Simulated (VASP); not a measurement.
SnO (litharge): the bulk modulus from VASP (plane waves, PAW) at several levels of theory. Static lattice, third-order Birch-Murnaghan fit over five volumes. The SCAN energies scatter about their fit, so that bulk modulus is rough, and the small difference between SCAN and rev-vdW-DF2 isn't resolved.

| level | bulk modulus (GPa) |
|---|---|
| LDA | 39.0 |
| rev-vdW-DF2 | 27.8 |
| SCAN | 27.3 |

The cell of the LDA run:

```yaml
crystal:
  lattice:
    - [3.77639, 0.00000, 0.00000]
    - [0.00000, 3.77639, 0.00000]
    - [0.00000, 0.00000, 4.64540]
  atoms:
    - { symbol: Sn, position: [0.50000, 0.00000, 0.75197] }
    - { symbol: Sn, position: [0.00000, 0.50000, 0.24803] }
    - { symbol: O, position: [0.50000, 0.50000, 0.00000] }
    - { symbol: O, position: [0.00000, 0.00000, 0.00000] }
```

Only levels that ran to the end are used. Left out are those held back, those with too coarse a band path, GW runs whose mesh misses a band edge, hybrids' fits of cells that aren't cubic and levels without matching references; a question may draw on a part of the rest.

The compound is SnO in the litharge structure.
